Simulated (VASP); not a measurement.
These are PBE GGA, VASP's PBE PAW potentials (set 64) (plane waves; VASP 6.6.1) values and carry that method's errors.

Gaps are without spin-orbit coupling.

Order these relaxed crystals by band gap, smallest first: CaF2, Fm-3m (225); SiS2, Ibam (72); LiF, Fm-3m (225); RbCl, Fm-3m (225).

SiS2, Ibam (72) (3.08 eV), RbCl, Fm-3m (225) (4.82 eV), CaF2, Fm-3m (225) (7.10 eV), LiF, Fm-3m (225) (8.91 eV)
